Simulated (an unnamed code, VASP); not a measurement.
**TiSe2 in two plane-wave programs**

One calculation is typed for both programs; each brings its own data sets. How far apart do they land? The cell is taken from a series of runs on this material, whose earlier steps may have relaxed, scaled, displaced or heated it; both programs get it as it stands.

Program: the unnamed code. Level of theory: plane waves, with VASP 6.6.1 beside it; PBEsol. Results are calculated unless marked as measured.

## Step 1: The structure

The cell holds 3 atoms: 1 Ti and 2 Se. Its edges and angles: a = 3.605 Å, b = 3.501 Å, c = 29.927 Å, α = 90.0°, β = 90.0°, γ = 121.0°. Vacuum lies along c.

Coordinates:

```cif
data_structure
_symmetry_space_group_name_H-M 'P 1'
_symmetry_Int_Tables_number 1
_cell_length_a 3.6047
_cell_length_b 3.5012
_cell_length_c 29.9272
_cell_angle_alpha 90.000
_cell_angle_beta 90.000
_cell_angle_gamma 120.982
_cell_volume 323.81
loop_
_atom_site_label
_atom_site_type_symbol
_atom_site_fract_x
_atom_site_fract_y
_atom_site_fract_z
_atom_site_occupancy
Ti1 Ti 0.00000 0.00000 0.33414 1
Se2 Se 0.33624 0.67247 0.38496 1
Se3 Se 0.66376 0.32753 0.28333 1
```

## Step 2: VASP: zone-centre phonons, PBEsol

Second derivatives magnify differences that forces hide, and they need a tight electronic threshold.

Lines of VASP's logs that name or quote its potential files are left out.

Contents of INCAR:

```
SYSTEM = TiSe2
PREC = Accurate
ENCUT = 500
EDIFF = 1E-08
NELM = 120
ISMEAR = 1
SIGMA = 0.2
LREAL = .FALSE.
ALGO = Normal
GGA = PS
NBANDS = 18
LASPH = .TRUE.
LORBIT = 11
LWAVE = .FALSE.
LCHARG = .FALSE.
ISIF = 2
IBRION = 8
GGA_COMPAT = .FALSE.
NELMDL = -8
KPAR = 2
```

Contents of POSCAR:

```
TiSe2
1.0
    3.6046609184      0.0000000000      0.0000000000
   -1.8023304592      3.0016614687      0.0000000000
    0.0000000000      0.0000000000     29.9272000000
Ti Se
1 2
Direct
    0.0000000000      0.0000000000      0.3341441899
    0.3362365638      0.6724731277      0.3849621995
    0.6637634362      0.3275268723      0.2833261803
```

Contents of KPOINTS:

```
Automatic mesh
0
Gamma
15 15 1
0 0 0
```

The projector-augmented-wave data sets are Ti_sv and Se (PBE family, release 64).

Run with:

```console
mpirun -np 2 vasp_std
```

Numbers of over 12 decimals in the logs are rounded to 6 here.

The program printed:

```text
[banner, memory and clock lines left out]
running    2 mpi-ranks, on    1 nodes
 distrk:  each k-point on    1 cores,    2 groups
 distr:  one band on    1 cores,    1 groups

 POSCAR found type information on POSCAR TiSe
 POSCAR found :  2 types and       3 ions
|                                                                             |
|               ----> ADVICE to this user running VASP <----                  |
|                                                                             |
|     You enforced a specific xc type in the INCAR file but a different       |
|     [... a line on the potential file left out ...]
|     I HOPE YOU KNOW WHAT YOU ARE DOING!                                     |
|                                                                             |

 LDA part: xc-table for (Slater+PW92), standard interpolation
 POSCAR, INCAR and KPOINTS ok, starting setup
 FFT: planning ... GRIDC
 FFT: planning ... GRID_SOFT
 FFT: planning ... GRID
 WAVECAR not read
 entering main loop
       N       E                     dE             d eps       ncg     rms          rms(c)
DAV:   1     0.167234346490E+03    0.16723E+03   -0.10305E+04  2816   0.962E+02
DAV:   2     0.272498642258E+01   -0.16451E+03   -0.16074E+03  2994   0.234E+02
DAV:   3    -0.214002632867E+02   -0.24125E+02   -0.23906E+02  4048   0.827E+01
DAV:   4    -0.224743702870E+02   -0.10741E+01   -0.10718E+01  3168   0.171E+01
DAV:   5    -0.225663318411E+02   -0.91962E-01   -0.91941E-01  3650   0.375E+00
DAV:   6    -0.225671561806E+02   -0.82434E-03   -0.82429E-03  3284   0.464E-01
DAV:   7    -0.225671862393E+02   -0.30059E-04   -0.30058E-04  3538   0.710E-02
DAV:   8    -0.225671864685E+02   -0.22923E-06   -0.22923E-06  3292   0.761E-03    0.126E+01
DAV:   9    -0.208107099840E+02    0.17565E+01   -0.31622E+01  2702   0.441E+01    0.112E+01
DAV:  10    -0.199334162622E+02    0.87729E+00   -0.26740E+01  3074   0.359E+01    0.575E+00
DAV:  11    -0.193680859918E+02    0.56533E+00   -0.38045E+00  2496   0.157E+01    0.155E+00
DAV:  12    -0.193528389566E+02    0.15247E-01   -0.13755E-01  2626   0.299E+00    0.864E-01
DAV:  13    -0.193452775175E+02    0.75614E-02   -0.28688E-02  2904   0.120E+00    0.325E-01
DAV:  14    -0.193440497744E+02    0.12277E-02   -0.26324E-03  3050   0.418E-01    0.106E-01
[...]
DAV:  24    -0.193446007409E+02   -0.12097E-04   -0.72003E-07  2666   0.325E-03    0.695E-04
DAV:  25    -0.193446030532E+02   -0.23123E-05   -0.63727E-08  2760   0.146E-03    0.102E-03
DAV:  26    -0.193446063686E+02   -0.33153E-05   -0.15724E-07  2556   0.184E-03    0.334E-04
DAV:  27    -0.193446074861E+02   -0.11175E-05   -0.17717E-08  2554   0.595E-04    0.101E-04
DAV:  28    -0.193446079242E+02   -0.43809E-06   -0.54708E-09  2162   0.479E-04    0.172E-04
DAV:  29    -0.193446079970E+02   -0.72855E-07    0.38370E-10  1842   0.219E-04    0.970E-05
DAV:  30    -0.193446080472E+02   -0.50204E-07    0.15144E-10  1746   0.186E-04    0.257E-05
DAV:  31    -0.193446080571E+02   -0.98667E-08    0.92667E-10  1524   0.730E-05
   1 F= -.19344608E+02 E0= -.19345202E+02  d E =0.178080E-02
 Linear response reoptimize wavefunctions to high precision
DAV:   1    -0.193446080579E+02   -0.85311E-09    0.10156E-09  1704   0.392E-05
DAV:   2    -0.193446080579E+02   -0.18190E-10    0.10416E-09  1516   0.149E-05
DAV:   3    -0.193446080579E+02    0.12733E-10    0.10364E-09  1498   0.743E-06
 Linear response DOF=           6
 Linear response progress:
  Degree of freedom:   1/  6
       N       E                     dE             d eps       ncg     rms          rms(c)
RMM:   1    -0.718135194961E+00   -0.71814E+00    0.13466E+01  2323   0.132E+02
RMM:   2    -0.690158019909E+00    0.27977E-01   -0.33525E-01  3973   0.470E+00    0.230E-01
RMM:   3    -0.687377926601E+00    0.27801E-02   -0.23328E-02  4522   0.100E+00    0.119E-01
RMM:   4    -0.687271618885E+00    0.10631E-03   -0.14947E-02  5363   0.484E-01    0.337E-02
RMM:   5    -0.688448963376E+00   -0.11773E-02   -0.10760E-03  5639   0.171E-01    0.173E-02
[...]
RMM:  15    -0.689209495512E+00    0.19475E-05   -0.91455E-06  5681   0.268E-03    0.473E-05
RMM:  16    -0.689209653691E+00   -0.15818E-06   -0.68228E-06  6125   0.234E-03    0.598E-05
RMM:  17    -0.689209813444E+00   -0.15975E-06   -0.55214E-06  6217   0.207E-03    0.751E-05
RMM:  18    -0.689210201212E+00   -0.38777E-06   -0.45062E-06  5747   0.187E-03    0.777E-05
RMM:  19    -0.689210313087E+00   -0.11187E-06   -0.42598E-06  6246   0.171E-03    0.888E-05
RMM:  20    -0.689210414672E+00   -0.10158E-06   -0.37175E-06  6160   0.157E-03    0.977E-05
RMM:  21    -0.689210488135E+00   -0.73463E-07   -0.41222E-06  5842   0.146E-03    0.109E-04
RMM:  22    -0.689210548866E+00   -0.60731E-07   -0.51082E-06  5930   0.135E-03    0.119E-04
RMM:  23    -0.689210638896E+00   -0.90030E-07   -0.50916E-06  5580   0.126E-03    0.125E-04
RMM:  24    -0.689210795635E+00   -0.15674E-06   -0.46278E-06  5117   0.118E-03    0.127E-04
 first order change of Fermi-energy   0.25851E-02
 force on displaced ion       1 direction 1 :  -2.713   0.000   0.000
 Linear response progress:
  Degree of freedom:   2/  6
       N       E                     dE             d eps       ncg     rms          rms(c)
RMM:   1    -0.711794268634E+00   -0.71179E+00    0.13975E+01  2309   0.133E+02
[...]
RMM:   3    -0.774309326631E+00    0.50072E-02   -0.25752E-02  4511   0.108E+00    0.132E-01
RMM:   4    -0.773826576617E+00    0.48275E-03   -0.15134E-02  5109   0.501E-01    0.453E-02
RMM:   5    -0.774621394409E+00   -0.79482E-03   -0.14199E-03  5724   0.187E-01    0.292E-02
RMM:   6    -0.775491678994E+00   -0.87028E-03   -0.47420E-04  5068   0.935E-02    0.640E-03
RMM:   7    -0.775641716391E+00   -0.15004E-03   -0.13965E-04  5620   0.473E-02    0.182E-03
RMM:   8    -0.775634998247E+00    0.67181E-05   -0.64629E-05  5929   0.256E-02    0.156E-03
RMM:   9    -0.775655029839E+00   -0.20032E-04   -0.41348E-05  5787   0.167E-02    0.121E-03
RMM:  10    -0.775689976004E+00   -0.34946E-04   -0.29111E-05  5470   0.116E-02    0.316E-04
RMM:  11    -0.775693611779E+00   -0.36358E-05   -0.21606E-05  5885   0.857E-03    0.206E-04
RMM:  12    -0.775699039325E+00   -0.54275E-05   -0.18690E-05  5360   0.692E-03    0.181E-04
RMM:  13    -0.775692539095E+00    0.65002E-05   -0.14623E-05  5783   0.549E-03    0.166E-04
RMM:  14    -0.775693220320E+00   -0.68122E-06   -0.73562E-06  5754   0.451E-03    0.146E-04
RMM:  15    -0.775693881962E+00   -0.66164E-06   -0.54061E-06  5971   0.373E-03    0.170E-04
 first order change of Fermi-energy   0.17372E-03
 force on displaced ion       1 direction 3 :   0.000  -0.782 -11.707
 Linear response progress:
  Degree of freedom:   4/  6
       N       E                     dE             d eps       ncg     rms          rms(c)
RMM:   1    -0.817727635908E-01   -0.81773E-01   -0.94342E-03 10053   0.149E+00
RMM:   2    -0.763411340046E-01    0.54316E-02   -0.50905E-03  7955   0.390E-01    0.770E-02
RMM:   3    -0.766873229747E-01   -0.34619E-03   -0.13057E-03  9389   0.144E-01    0.448E-02
RMM:   4    -0.771088853572E-01   -0.42156E-03   -0.32129E-04  9250   0.833E-02    0.871E-03
RMM:   5    -0.770854656736E-01    0.23420E-04   -0.97836E-05 10051   0.379E-02    0.543E-03
RMM:   6    -0.770906054233E-01   -0.51397E-05   -0.18889E-05  9875   0.176E-02    0.305E-03
RMM:   7    -0.770966418268E-01   -0.60364E-05   -0.34542E-06  9699   0.942E-03    0.245E-03
RMM:   8    -0.771014531733E-01   -0.48113E-05   -0.62135E-06  9858   0.519E-03    0.866E-04
RMM:   9    -0.771031386987E-01   -0.16855E-05    0.25238E-06 10792   0.268E-03    0.275E-04
RMM:  10    -0.771037324125E-01   -0.59371E-06    0.55422E-07 10949   0.128E-03    0.136E-04
RMM:  11    -0.771040829567E-01   -0.35054E-06    0.73159E-07 11038   0.695E-04    0.344E-05
RMM:  12    -0.771039640831E-01    0.11887E-06    0.18614E-07 11046   0.394E-04    0.216E-05
RMM:  13    -0.771039765633E-01   -0.12480E-07   -0.16954E-07 11082   0.241E-04    0.851E-06
RMM:  14    -0.771039758503E-01    0.71304E-09   -0.43666E-08 11210   0.150E-04    0.796E-06
 first order change of Fermi-energy  -0.10190E-02
 force on displaced ion       2 direction 1 :  -3.368   0.005   0.001
 Linear response progress:
  Degree of freedom:   5/  6
       N       E                     dE             d eps       ncg     rms          rms(c)
RMM:   1    -0.808374160817E-01   -0.80837E-01   -0.13456E-02  5689   0.150E+00
RMM:   2    -0.752842900205E-01    0.55531E-02   -0.51015E-03  4538   0.387E-01    0.757E-02
RMM:   3    -0.756256903355E-01   -0.34140E-03   -0.13281E-03  5233   0.144E-01    0.450E-02
RMM:   4    -0.760163955016E-01   -0.39071E-03   -0.32992E-04  4930   0.945E-02    0.284E-02
RMM:   5    -0.760488725303E-01   -0.32477E-04   -0.95839E-05  5179   0.571E-02    0.774E-03
RMM:   6    -0.760299521404E-01    0.18920E-04   -0.27113E-05  5803   0.246E-02    0.369E-03
RMM:   7    -0.760331069617E-01   -0.31548E-05   -0.51905E-06  5895   0.107E-02    0.917E-04
RMM:   8    -0.760373414517E-01   -0.42345E-05   -0.36059E-06  6209   0.466E-03    0.577E-04
RMM:   9    -0.760389517482E-01   -0.16103E-05    0.32423E-07  6085   0.235E-03    0.241E-04
RMM:  10    -0.760399453948E-01   -0.99365E-06    0.13841E-06  6208   0.131E-03    0.686E-05
RMM:  11    -0.760395055121E-01    0.43988E-06    0.36431E-07  6200   0.729E-04    0.463E-05
RMM:  12    -0.760396565087E-01   -0.15100E-06   -0.41116E-07  6288   0.425E-04    0.171E-05
RMM:  13    -0.760396374921E-01    0.19017E-07   -0.18806E-08  6316   0.254E-04    0.130E-05
RMM:  14    -0.760396362116E-01    0.12805E-08   -0.44017E-08  6153   0.166E-04    0.534E-06
 first order change of Fermi-energy  -0.35704E-01
 force on displaced ion       2 direction 2 :   0.000  -3.345  -0.349
 Linear response progress:
  Degree of freedom:   6/  6
       N       E                     dE             d eps       ncg     rms          rms(c)
RMM:   1    -0.128894013420E+00   -0.12889E+00   -0.65564E-04  5734   0.159E+00
RMM:   2    -0.122225125919E+00    0.66689E-02   -0.50870E-03  4639   0.396E-01    0.120E-01
RMM:   3    -0.122429822871E+00   -0.20470E-03   -0.96816E-04  4675   0.200E-01    0.114E-01
RMM:   4    -0.122425767056E+00    0.40558E-05   -0.44307E-04  4799   0.147E-01    0.549E-02
RMM:   5    -0.122557455451E+00   -0.13169E-03   -0.17218E-04  5430   0.677E-02    0.151E-02
RMM:   6    -0.122553163864E+00    0.42916E-05   -0.46940E-05  5893   0.334E-02    0.104E-02
RMM:   7    -0.122535248528E+00    0.17915E-04   -0.10803E-05  5445   0.177E-02    0.342E-03
RMM:   8    -0.122536357001E+00   -0.11085E-05   -0.63236E-06  5915   0.902E-03    0.159E-03
RMM:   9    -0.122537706157E+00   -0.13492E-05    0.28582E-06  5908   0.415E-03    0.126E-03
RMM:  10    -0.122538136902E+00   -0.43074E-06    0.49961E-07  5377   0.365E-03    0.113E-03
RMM:  11    -0.122538086989E+00    0.49913E-07    0.34950E-07  5611   0.213E-03    0.207E-04
RMM:  12    -0.122537800681E+00    0.28631E-06   -0.67747E-07  5820   0.107E-03    0.564E-05
RMM:  13    -0.122537710444E+00    0.90237E-07   -0.88352E-07  6006   0.618E-04    0.719E-05
RMM:  14    -0.122537748981E+00   -0.38537E-07   -0.75356E-08  6009   0.333E-04    0.412E-05
RMM:  15    -0.122537754425E+00   -0.54441E-08   -0.19070E-07  5495   0.244E-04    0.326E-05
RMM:  16    -0.122537804362E+00   -0.49937E-07   -0.12723E-08  5889   0.163E-04    0.103E-05
RMM:  17    -0.122537845038E+00   -0.40676E-07   -0.10822E-08  6057   0.117E-04    0.682E-06
RMM:  18    -0.122537873195E+00   -0.28157E-07    0.12944E-09  5895   0.942E-05    0.117E-05
RMM:  19    -0.122537889898E+00   -0.16703E-07    0.39499E-08  5565   0.842E-05    0.450E-06
RMM:  20    -0.122537893855E+00   -0.39567E-08    0.51789E-08  5855   0.716E-05    0.137E-06
 first order change of Fermi-energy  -0.14866E+00
 force on displaced ion       2 direction 3 :  -0.000  -0.333  -8.171
 Linear response finished
```

OUTCAR, selected parts (step 2):

```text
ion  position               nearest neighbor table
   1  0.000  0.000  0.334-   2 2.53   3 2.53   3 2.55   2 2.55   3 2.55   2 2.55
   2  0.336  0.672  0.385-   1 2.53   1 2.55   1 2.55
   3  0.664  0.328  0.283-   1 2.53   1 2.55   1 2.55

  LATTYP: Found a base centered orthorhombic cell.
 ALAT       =     3.6046609184
 B/A-ratio  =     1.6654334689
 C/A-ratio  =     8.3023620467

 Subroutine GETGRP returns: Found  4 space group operations
 (whereof  2 operations were pure point group operations)

The static configuration has the point symmetry C_1h.
 The point group associated with its full space group is C_2h.

 Found     64 irreducible k-points:

   k-points           NKPTS =     64   k-points in BZ     NKDIM =     64   number of bands    NBANDS=     18

   dimension x,y,z NGX =    28 NGY =   28 NGZ =  224
   dimension x,y,z NGXF=    56 NGYF=   56 NGZF=  448

   ENCUT  =  500.0 eV  36.75 Ry    6.06 a.u.   6.57  6.38 54.56*2*pi/ulx,y,z

   NELECT =      24.0000    total number of electrons

 k-points in reciprocal lattice and weights: Automatic mesh
   0.00000000  0.00000000  0.00000000       0.004
   0.06666667 -0.00000000  0.00000000       0.018
   0.13333333  0.00000000  0.00000000       0.018
   0.20000000  0.00000000  0.00000000       0.018
   0.26666667  0.00000000  0.00000000       0.018
   0.33333333  0.00000000  0.00000000       0.018
   0.40000000  0.00000000  0.00000000       0.018
   0.46666667  0.00000000  0.00000000       0.018
   0.00000000  0.06666667  0.00000000       0.009
[...]
0.00000000  0.46666667  0.00000000       0.009
   0.06666667  0.46666667  0.00000000       0.009

 average (electrostatic) potential at core
       1 -84.8181       2 -61.1075       3 -61.1075

  Total       -1.5349557     -0.2796385      0.0675304      0.0000000      0.0046596      0.0000000
  in kB       -7.5947627     -1.3836151      0.3341319      0.0000000      0.0230552      0.0000000
  external PRESSURE =      -2.8814153 kB  Pullay stress =       0.0000000 kB

  energy-cutoff  :      500.00
  volume of cell :      323.81
      direct lattice vectors                 reciprocal lattice vectors
     3.604660918  0.000000000  0.000000000     0.277418604  0.166574414  0.000000000
    -1.802330459  3.001661469  0.000000000     0.000000000  0.333148828  0.000000000
     0.000000000  0.000000000 29.927200000     0.000000000  0.000000000  0.033414419

 POSITION                                       TOTAL-FORCE (eV/Angst)
 -----------------------------------------------------------------------------------
      0.00000      0.00000     10.00000         0.000000      0.000000     -0.000000
     -0.00000      2.01854     11.52084        -0.000000      0.001425      0.026451
      1.80233      0.98312      8.47916         0.000000     -0.001425     -0.026451
 -----------------------------------------------------------------------------------
    total drift:                               -0.000000     -0.000001      0.000085

 Eigenvectors and eigenvalues of the dynamical matrix
 ----------------------------------------------------

   1 f  =    8.847800 THz    55.592365 2PiTHz  295.130831 cm-1    36.591543 meV
             X         Y         Z           dx          dy          dz
      0.000000  0.000000 10.000000    -0.000000   -0.071772   -0.873135
     -0.000000  2.018537 11.520841    -0.000000    0.028185    0.339775
      1.802330  0.983125  8.479159     0.000000    0.028185    0.339775

   2 f  =    5.704266 THz    35.840959 2PiTHz  190.273823 cm-1    23.590937 meV
             X         Y         Z           dx          dy          dz
      0.000000  0.000000 10.000000    -0.000000    0.000000    0.000000
     -0.000000  2.018537 11.520841    -0.000000    0.040912    0.705922
      1.802330  0.983125  8.479159     0.000000   -0.040912   -0.705922

   3 f  =    4.250856 THz    26.708915 2PiTHz  141.793289 cm-1    17.580119 meV
             X         Y         Z           dx          dy          dz
      0.000000  0.000000 10.000000    -0.875374    0.000000    0.000000
     -0.000000  2.018537 11.520841     0.341849    0.000000   -0.000000
      1.802330  0.983125  8.479159     0.341849    0.000000    0.000000

   4 f  =    4.146785 THz    26.055019 2PiTHz  138.321860 cm-1    17.149717 meV
             X         Y         Z           dx          dy          dz
      0.000000  0.000000 10.000000     0.000000    0.000000    0.000000
     -0.000000  2.018537 11.520841    -0.000000   -0.705922    0.040912
      1.802330  0.983125  8.479159     0.000000    0.705922   -0.040912

   5 f  =    4.077910 THz    25.622261 2PiTHz  136.024420 cm-1    16.864871 meV
             X         Y         Z           dx          dy          dz
      0.000000  0.000000 10.000000     0.000000   -0.000000   -0.000000
     -0.000000  2.018537 11.520841     0.707107    0.000000    0.000000
      1.802330  0.983125  8.479159    -0.707107    0.000000   -0.000000

   6 f  =    3.807597 THz    23.923838 2PiTHz  127.007768 cm-1    15.746949 meV
             X         Y         Z           dx          dy          dz
      0.000000  0.000000 10.000000    -0.000000   -0.873505    0.071929
     -0.000000  2.018537 11.520841    -0.000000    0.339300   -0.027983
      1.802330  0.983125  8.479159     0.000000    0.339300   -0.027983

   7 f/i=    0.001523 THz     0.009567 2PiTHz    0.050790 cm-1     0.006297 meV
             X         Y         Z           dx          dy          dz
      0.000000  0.000000 10.000000     0.000000    0.138232    0.461943
     -0.000000  2.018537 11.520841     0.000000    0.177909    0.593379
      1.802330  0.983125  8.479159     0.000000    0.177909    0.593379

   8 f/i=    0.004794 THz     0.030120 2PiTHz    0.159901 cm-1     0.019825 meV
             X         Y         Z           dx          dy          dz
      0.000000  0.000000 10.000000    -0.000000    0.461225   -0.138092
     -0.000000  2.018537 11.520841    -0.000000    0.593658   -0.177963
      1.802330  0.983125  8.479159    -0.000000    0.593658   -0.177963

   9 f/i=    0.005367 THz     0.033723 2PiTHz    0.179028 cm-1     0.022197 meV
             X         Y         Z           dx          dy          dz
      0.000000  0.000000 10.000000     0.483447    0.000000   -0.000000
     -0.000000  2.018537 11.520841     0.618983    0.000000   -0.000000
      1.802330  0.983125  8.479159     0.618983    0.000000   -0.000000

 ELASTIC MODULI CONTR FROM IONIC RELAXATION (kBar)
 Direction    XX          YY          ZZ          XY          YZ          ZX
 --------------------------------------------------------------------------------
 XX         -70.3640    -52.9546   -119.8988      0.0000     33.1769     -0.0000
 YY         -52.9546    -83.7331   -128.6272     -0.0000    -47.5219      0.0000
 ZZ        -119.8988   -128.6272   -237.8980     -0.0000     -6.8934      0.0000
 XY           0.0000     -0.0000     -0.0000    -11.0166     -0.0000     34.8829
 YZ          33.1769    -47.5219     -6.8934     -0.0000   -135.3965      0.0000
 ZX          -0.0000      0.0000      0.0000     34.8829      0.0000   -110.4531
 --------------------------------------------------------------------------------
```

This run has no spin polarisation, so a moment on Ti, if there is one, isn't seen. Energies printed during the response cycles are not total energies of the cell.

(Part 1 of 2 ends here.)

[Lines on the potential files, build, host, timing and source positions are cut from VASP's logs without a mark.]

[Logs are printed without paths, hosts, clocks, repeated set-up lines and the standing remarks that a program may print on its own settings, such as how far it seeks lower states.]

[Hosts, paths, dates, database ids (printed as entryN), source tags and the programs' standing remarks are cut or masked in the printed files.]

[VASP runs that did not converge can be left out without a line of their own.]
